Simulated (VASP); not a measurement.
# TiSb (NiAs type) (P6_3/mmc) in VASP: settings compared, part 2 of 2

VASP 6.6.1. The steps go on from the part before.

### 3 Electric field gradients, PBEsol

File INCAR:

```
SYSTEM = TiSb
  PREC = Accurate
  ENCUT = 520
  EDIFF = 1E-8
  ISMEAR = -1
  SIGMA = 0.05
  LREAL = .FALSE.
  LASPH = .TRUE.
  NELM = 60
  ALGO = Normal
  ISIF = 2
  LWAVE = .FALSE.
  LCHARG = .FALSE.
  GGA = PS
  LEFG = .TRUE.
  NBANDS = 25
```

File KPOINTS:

```
regular mesh
0
G
  12 12 7
  0 0 0
```

File POSCAR:

```
TiSb
1.0
    3.9897275233      0.0000000000      0.0000000000
   -1.9948637617      3.4552053894      0.0000000000
    0.0000000000      0.0000000000      6.1837208126
Ti Sb
2 2
Direct
    0.0000000000      0.0000000000      0.0000000000
    0.0000000000      0.0000000000      0.5000000000
    0.3333333333      0.6666666667      0.2500000000
    0.6666666667      0.3333333333      0.7500000000
```

Potentials or basis: VASP PAW PBE potentials, release 64 (Ti_sv, Sb).

Run with:

```bash
> cat potpaw_PBE.64/Ti_sv/POTCAR potpaw_PBE.64/Sb/POTCAR > POTCAR
> mpirun -np 1 vasp_std > vasp.out
```

OUTCAR:

```text
SYSTEM = TiSb
   PREC = Accurate
   ENCUT = 520
   EDIFF = 1E-8
   ISMEAR = -1
   LREAL = .FALSE.
   LASPH = .TRUE.
   NELM = 60
   ISIF = 2
   GGA = PS

 ion  position               nearest neighbor table
   1  0.000  0.000  0.000-   3 2.77   4 2.77   4 2.77   3 2.77   4 2.77   3 2.77
   2  0.000  0.000  0.500-   3 2.77   4 2.77   4 2.77   3 2.77   4 2.77   3 2.77
   3  0.333  0.667  0.250-   1 2.77   2 2.77   1 2.77   2 2.77   1 2.77   2 2.77
   4  0.667  0.333  0.750-   1 2.77   2 2.77   1 2.77   2 2.77   1 2.77   2 2.77

  LATTYP: Found a hexagonal cell.
 ALAT       =     3.9897275233
 C/A-ratio  =     1.5499105582

  Lattice vectors:

 A1 = (   3.9897275233,   0.0000000000,   0.0000000000)
 A2 = (  -1.9948637617,   3.4552053894,   0.0000000000)
 A3 = (   0.0000000000,   0.0000000000,   6.1837208126)

Analysis of symmetry for initial positions (statically):
=====================================================================
 Subroutine PRICEL returns:
 Original cell was already a primitive cell.

 Routine SETGRP: Setting up the symmetry group for a
 hexagonal supercell.

 Subroutine GETGRP returns: Found 24 space group operations
 (whereof 12 operations were pure point group operations)
 out of a pool of 24 trial point group operations.

The static configuration has the point symmetry D_3d.
 The point group associated with its full space group is D_6h.

Analysis of symmetry for dynamics (positions and initial velocities):
=====================================================================
 Subroutine PRICEL returns:
 Original cell was already a primitive cell.

 Routine SETGRP: Setting up the symmetry group for a
 hexagonal supercell.

 Subroutine GETGRP returns: Found 24 space group operations
 (whereof 12 operations were pure point group operations)
 out of a pool of 24 trial point group operations.

The dynamic configuration has the point symmetry D_3d.
 The point group associated with its full space group is D_6h.

 Subroutine INISYM returns: Found 24 space group operations
 (whereof 12 operations are pure point group operations),
 and found     1 'primitive' translations

----------------------------------------------------------------------------------------

                                     Primitive cell

  volume of cell :      85.2446

  direct lattice vectors                    reciprocal lattice vectors
     3.989727523  0.000000000  0.000000000     0.250643683  0.144709198  0.000000000
    -1.994863762  3.455205389  0.000000000     0.000000000  0.289418396  0.000000000
     0.000000000  0.000000000  6.183720813     0.000000000  0.000000000  0.161714934

  length of vectors
     3.989727523  3.989727523  6.183720813     0.289418396  0.289418396  0.161714934

  position of ions in fractional coordinates (direct lattice)
     0.000000000  0.000000000  0.000000000
     0.000000000  0.000000000  0.500000000
     0.333333333  0.666666667  0.250000000
     0.666666667  0.333333333  0.750000000

  ion indices of the primitive-cell ions
[... 91 lines left out ...]
   EFERMI =   0.00;   METHOD = LEGACY
   ISMEAR =    -1;   SIGMA  =   0.05  broadening in eV -4-tet -1-fermi 0-gaus
   EFERMI_NEDOS =   21; number of points for ismear=-14 and -15
   IALGO  =     38    algorithm
   IMIX   =      4    mixing-type and parameters
     AMIX     =   0.40;   BMIX     =  1.00
     AMIX_MAG =   1.60;   BMIX_MAG =  1.00
  volume/ion in A,a.u.               =      21.31       143.81
  Fermi-wavevector in a.u.,A,eV,Ry     =   1.205070  2.277251 19.758283  1.452193
  Thomas-Fermi vector in A             =   2.340777
   LORBIT       =      0    0 simple, 1 ext, 2 COOP (PROOUT), +10 PAW based schemes
   GGA     = PS    functional components
   LHFCALC =     F    Hartree Fock is set to
   AEXX    =    0.0000 exact exchange contribution
   IVDW    =     0    specifies the selected vdW correction
   LEPSILON=     F    determine dielectric tensor
   LRPA    =     F    only Hartree local field effects (RPA)
 non-spin polarized calculation
  energy-cutoff  :      520.00
  volume of cell :       85.24
 maximum number of plane-waves:      2327
 NGX is ok and might be reduce to    30
   NGX = 15   NGY = 15   NGZ = 23

 number of electron      34.0000012 magnetization

 Free energy of the ion-electron system (eV)
  ---------------------------------------------------
  ext. energy  EPLUGINS =         0.00000000
  ---------------------------------------------------
  free energy    TOTEN  =       -27.83295228 eV

  energy without entropy =      -27.80266167  energy(sigma->0) =      -27.81780698

 E-fermi :   8.6998     XC(G=0): -10.9093

 val. band max:        8.6887009726   @ k =   0.0000   0.0000   0.0000
 cond. band min:       8.7123834898   @ k =   0.2500   0.0833   0.4286
 fundamental gap:      0.0236825172
 Fermi energy:         8.6998265259

 k-point     1 :       0.0000    0.0000    0.0000
  band No.  band energies     occupation
      1     -48.3676      2.00000
      2     -48.3472      2.00000
      3     -24.8222      2.00000
      4     -24.8222      2.00000
      5     -24.7990      2.00000
      6     -24.7990      2.00000
[... 661 lines left out ...]
     24      11.3993      0.00000
     25      12.4874      0.00000

 [... further k-points ...]

------------------------ aborting loop because EDIFF is reached ----------------------------------------

  FORCE on cell =-STRESS in cart. coord.  units (eV):
  Direction    XX          YY          ZZ          XY          YZ          ZX
  --------------------------------------------------------------------------------------
  -------------------------------------------------------------------------------------
  Total        0.0678015      0.0678015      0.0952228     -0.0000000      0.0000000     -0.0000000
  in kB        1.2743327      1.2743327      1.7897183     -0.0000000      0.0000000     -0.0000000
  external PRESSURE =       1.4461279 kB  Pullay stress =       0.0000000 kB

 VOLUME and BASIS-vectors are now :
 -----------------------------------------------------------------------------
  energy-cutoff  :      520.00
  volume of cell :       85.24
      direct lattice vectors                 reciprocal lattice vectors
     3.989727523  0.000000000  0.000000000     0.250643683  0.144709198  0.000000000
    -1.994863762  3.455205389  0.000000000     0.000000000  0.289418396  0.000000000
     0.000000000  0.000000000  6.183720813     0.000000000  0.000000000  0.161714934

 POSITION                                       TOTAL-FORCE (eV/Angst)
 -----------------------------------------------------------------------------------
      0.00000      0.00000      0.00000         0.000000      0.000000     -0.000000
      0.00000      0.00000      3.09186        -0.000000      0.000000     -0.000000
     -0.00000      2.30347      1.54593         0.000000      0.000000     -0.000000
      1.99486      1.15174      4.63779        -0.000000     -0.000000      0.000000
 -----------------------------------------------------------------------------------
    total drift:                                0.000000      0.000000      0.000000

  FREE ENERGIE OF THE ION-ELECTRON SYSTEM (eV)
  ---------------------------------------------------
  free  energy   TOTEN  =       -27.8329522826 eV

  energy  without entropy=      -27.8026616720  energy(sigma->0) =      -27.81780698

 Electric field gradients (V/A^2)
---------------------------------------------------------------------
 ion       V_xx      V_yy      V_zz      V_xy      V_xz      V_yz
---------------------------------------------------------------------
   1      26.889    26.891   -53.779     0.002     0.000    -0.000
   2      26.889    26.891   -53.779     0.002    -0.000     0.000
   3     -16.849   -16.849    33.698    -0.000     0.000    -0.000
   4     -16.849   -16.849    33.698    -0.000     0.000     0.000
---------------------------------------------------------------------

 Electric field gradients after diagonalization (V/A^2)
 (convention: |V_zz| > |V_xx| > |V_yy|)
----------------------------------------------------------------------
 ion       V_xx      V_yy      V_zz     asymmetry (V_yy - V_xx)/ V_zz
----------------------------------------------------------------------
   1      26.892    26.887   -53.779       0.000
   2      26.892    26.887   -53.779       0.000
   3     -16.849   -16.849    33.698       0.000
   4     -16.849   -16.849    33.698       0.000
----------------------------------------------------------------------

           NMR quadrupolar parameters

 Cq : quadrupolar parameter    Cq=e*Q*V_zz/h
 eta: asymmetry parameters     (V_yy - V_xx)/ V_zz
 Q  : nuclear electric quadrupole moment in mb (millibarn)
----------------------------------------------------------------------
 ion       Cq(MHz)       eta       Q (mb)
----------------------------------------------------------------------
   1      -0.130       0.000       1.000
   2      -0.130       0.000       1.000
   3       0.081       0.000       1.000
   4       0.081       0.000       1.000
----------------------------------------------------------------------
```

OSZICAR:

```text
N       E                     dE             d eps       ncg     rms          rms(c)
DAV:   1     0.342318297229E+03    0.34232E+03   -0.15534E+04  3808   0.139E+03
DAV:   2     0.443847640121E+01   -0.33788E+03   -0.32858E+03  3959   0.407E+02
DAV:   3    -0.286524688632E+02   -0.33091E+02   -0.32344E+02  6276   0.116E+02
DAV:   4    -0.313041288594E+02   -0.26517E+01   -0.26329E+01  5554   0.280E+01
DAV:   5    -0.314580024799E+02   -0.15387E+00   -0.15384E+00  5451   0.527E+00    0.144E+01
DAV:   6    -0.281999034851E+02    0.32581E+01   -0.24141E+01  4965   0.389E+01    0.530E+00
DAV:   7    -0.278767460866E+02    0.32316E+00   -0.36896E+00  4800   0.158E+01    0.373E+00
DAV:   8    -0.278513769956E+02    0.25369E-01   -0.50879E-01  5543   0.554E+00    0.136E+00
DAV:   9    -0.278320786691E+02    0.19298E-01   -0.99953E-02  4980   0.279E+00    0.373E-01
DAV:  10    -0.278329452460E+02   -0.86658E-03   -0.39361E-03  5567   0.472E-01    0.128E-01
DAV:  11    -0.278329954494E+02   -0.50203E-04   -0.36364E-04  5571   0.986E-02    0.921E-02
DAV:  12    -0.278329538205E+02    0.41629E-04   -0.19426E-04  5128   0.110E-01    0.742E-03
DAV:  13    -0.278329523577E+02    0.14628E-05   -0.61266E-06  5015   0.221E-02    0.336E-03
DAV:  14    -0.278329521558E+02    0.20189E-06   -0.23917E-07  5088   0.383E-03    0.295E-03
DAV:  15    -0.278329522762E+02   -0.12035E-06   -0.39190E-08  4660   0.173E-03    0.590E-04
DAV:  16    -0.278329522826E+02   -0.63546E-08   -0.52875E-09  2632   0.579E-04
   1 F= -.27832952E+02 E0= -.27817807E+02  d E =-.302906E-01
```

stdout:

```text
POSCAR found type information on POSCAR TiSb
 POSCAR found :  2 types and       4 ions
 scaLAPACK will be used
 -----------------------------------------------------------------------------
|                                                                             |
|                                                                             |
|     You enforced a specific xc type in the INCAR file but a different       |
|     I HOPE YOU KNOW WHAT YOU ARE DOING!                                     |
|                                                                             |
 -----------------------------------------------------------------------------

 LDA part: xc-table for (Slater+PW92), standard interpolation
 POSCAR, INCAR and KPOINTS ok, starting setup
 FFT: planning ... GRIDC
 FFT: planning ... GRID_SOFT
 FFT: planning ... GRID
 WAVECAR not read
 entering main loop
ion   1

ion   2

ion   3

ion   4
```

Wall time 1.8 min (1 thread of Intel Xeon Platinum 8488C (Sapphire Rapids), shared host); peak memory 0.29 GiB.

Results:

```yaml
Free_energy: -27.8330 eV
Pressure: 0.1 GPa
Band_gap_on_the_k_mesh: zero (bands 17 and 18 overlap by 0.48 eV)
Largest_electric_field_gradient_by_atom: Ti -53.8; Sb +33.7 V/Å²
```

Levels at points of the mesh, in eV from the Fermi level:
```tsv
k point	band 14	band 15	band 16	band 17	band 18	band 19	band 20	band 21
(0.00, 0.00, 0.00)	-1.14	-0.28	-0.28	-0.01	-0.01	1.20	1.20	1.33
(0.50, 0.00, 0.00)	-2.81	-2.45	-1.45	-1.36	0.69	0.75	0.80	0.84
```

Electric field gradients, principal values (V/Å²):
```csv
atom,least,middle,greatest (by size)
1 Ti,26.887,26.892,-53.779
2 Ti,26.887,26.892,-53.779
3 Sb,-16.849,-16.849,33.698
4 Sb,-16.849,-16.849,33.698
```

Caveat: without QUAD_EFG the Cq values of the log hold for a quadrupole moment of 1 mb, not for the nuclei; the PAW data sets were made with another functional, which shifts forces and pressure a little; spin-orbit coupling is left out, which moves the levels of the heavy elements.

### 4 Electric field gradients, PBEsol+U

File INCAR:

```
SYSTEM = TiSb
PREC     = Accurate       ! precision mode
ENCUT    = 520            ! plane-wave cutoff, eV
EDIFF    = 1E-8           ! SCF threshold, eV
ISMEAR   = -1             ! smearing method
SIGMA    = 0.05           ! smearing width, eV
LREAL    = .FALSE.        ! projectors in reciprocal space
LASPH    = .TRUE.         ! aspherical terms in the spheres
NELM     = 150            ! most SCF steps
ALGO     = Normal         ! electronic algorithm
ISIF     = 2              ! what is computed and relaxed
LWAVE    = .FALSE.        ! write WAVECAR
LCHARG   = .FALSE.        ! write CHGCAR
LMAXMIX  = 4              ! l up to which the mixer works
LDAU     = .TRUE.         ! DFT+U
LDAUTYPE = 2            
LDAUL    = 2 -1           ! shell
LDAUU    = 2 0            ! U, eV
LDAUJ    = 0 0          
LDAUPRINT= 1            
GGA      = PS             ! functional
LEFG     = .TRUE.       
NBANDS   = 25             ! bands
```

KPOINTS is that of step 3.

POSCAR is that of step 3.

Potentials or basis: VASP PAW PBE potentials, release 64 (Ti_sv, Sb).

Run with:

```bash
> cat potpaw_PBE.64/Ti_sv/POTCAR potpaw_PBE.64/Sb/POTCAR > POTCAR
> mpirun -np 1 vasp_std > vasp.out
```

OUTCAR:

```text
SYSTEM = TiSb
   PREC = Accurate
   ENCUT = 520
   EDIFF = 1E-8
   ISMEAR = -1
   LREAL = .FALSE.
   LASPH = .TRUE.
   NELM = 150
   ISIF = 2
   GGA = PS

 ion  position               nearest neighbor table
   1  0.000  0.000  0.000-   3 2.77   4 2.77   4 2.77   3 2.77   4 2.77   3 2.77
   2  0.000  0.000  0.500-   3 2.77   4 2.77   4 2.77   3 2.77   4 2.77   3 2.77
   3  0.333  0.667  0.250-   1 2.77   2 2.77   1 2.77   2 2.77   1 2.77   2 2.77
   4  0.667  0.333  0.750-   1 2.77   2 2.77   1 2.77   2 2.77   1 2.77   2 2.77

  LATTYP: Found a hexagonal cell.
 ALAT       =     3.9897275233
 C/A-ratio  =     1.5499105582

  Lattice vectors:
[... 972 lines left out ...]
 ion       V_xx      V_yy      V_zz      V_xy      V_xz      V_yz
---------------------------------------------------------------------
   1      28.247    28.250   -56.497     0.002     0.000    -0.000
   2      28.247    28.250   -56.497     0.002    -0.000     0.000
   3     -18.506   -18.506    37.012    -0.000     0.000    -0.000
   4     -18.506   -18.506    37.012    -0.000    -0.000     0.000
---------------------------------------------------------------------

 Electric field gradients after diagonalization (V/A^2)
 (convention: |V_zz| > |V_xx| > |V_yy|)
----------------------------------------------------------------------
 ion       V_xx      V_yy      V_zz     asymmetry (V_yy - V_xx)/ V_zz
----------------------------------------------------------------------
   1      28.251    28.246   -56.497       0.000
   2      28.251    28.246   -56.497       0.000
   3     -18.506   -18.506    37.012       0.000
   4     -18.506   -18.506    37.012       0.000
----------------------------------------------------------------------

           NMR quadrupolar parameters

 Cq : quadrupolar parameter    Cq=e*Q*V_zz/h
 eta: asymmetry parameters     (V_yy - V_xx)/ V_zz
 Q  : nuclear electric quadrupole moment in mb (millibarn)
----------------------------------------------------------------------
 ion       Cq(MHz)       eta       Q (mb)
----------------------------------------------------------------------
   1      -0.137       0.000       1.000
   2      -0.137       0.000       1.000
   3       0.089       0.000       1.000
   4       0.089       0.000       1.000
----------------------------------------------------------------------
```

stdout:

```text
POSCAR found type information on POSCAR TiSb
 POSCAR found :  2 types and       4 ions
 scaLAPACK will be used
 -----------------------------------------------------------------------------
|                                                                             |
|                                                                             |
|     You enforced a specific xc type in the INCAR file but a different       |
|     I HOPE YOU KNOW WHAT YOU ARE DOING!                                     |
|                                                                             |
 -----------------------------------------------------------------------------

 LDA part: xc-table for (Slater+PW92), standard interpolation
 POSCAR, INCAR and KPOINTS ok, starting setup
 FFT: planning ... GRIDC
 FFT: planning ... GRID_SOFT
 FFT: planning ... GRID
 WAVECAR not read
 entering main loop
ion   1

ion   2

ion   3

ion   4
```

Wall time 2 min (1 thread of Intel Xeon Platinum 8488C (Sapphire Rapids), shared host); peak memory 0.29 GiB.

Results:

```yaml
Free_energy: -24.7512 eV
Pressure: 1.9 GPa
Band_gap_on_the_k_mesh: zero (bands 17 and 18 overlap by 0.49 eV)
Largest_electric_field_gradient_by_atom: Ti -56.5; Sb +37.0 V/Å²
```

Levels at points of the mesh, in eV from the Fermi level:
| k point | band 14 | band 15 | band 16 | band 17 | band 18 | band 19 | band 20 | band 21 |
| --- | --- | --- | --- | --- | --- | --- | --- | --- |
| (0.00, 0.00, 0.00) | -1.23 | -0.22 | -0.22 | -0.02 | -0.02 | 1.01 | 1.01 | 1.38 |
| (0.50, 0.00, 0.00) | -3.01 | -2.53 | -1.65 | -1.43 | 0.76 | 0.77 | 0.77 | 0.81 |

Electric field gradients, principal values (V/Å²):
| atom | least | middle | greatest (by size) |
| --- | --- | --- | --- |
| 1 Ti | 28.246 | 28.251 | -56.497 |
| 2 Ti | 28.246 | 28.251 | -56.497 |
| 3 Sb | -18.506 | -18.506 | 37.012 |
| 4 Sb | -18.506 | -18.506 | 37.012 |

Eigenvalues of the final occupation matrices:
| site | spin | trace | eigenvalues |
| --- | --- | --- | --- |
| site 1 d | 1 | 0.95 | 0.13 0.13 0.23 0.23 0.25 |
| site 1 d | 2 | 0.95 | 0.13 0.13 0.23 0.23 0.25 |
| site 2 d | 1 | 0.95 | 0.13 0.13 0.23 0.23 0.25 |
| site 2 d | 2 | 0.95 | 0.13 0.13 0.23 0.23 0.25 |

Caveat: without QUAD_EFG the Cq values of the log hold for a quadrupole moment of 1 mb, not for the nuclei; the PAW data sets were made with another functional, which shifts forces and pressure a little; spin-orbit coupling is left out, which moves the levels of the heavy elements; U without spin polarisation on a metal has little footing; the U is typed as a test and isn't derived for this compound.

The gap in the log of VASP goes by the Fermi energy; the results here count the filled bands.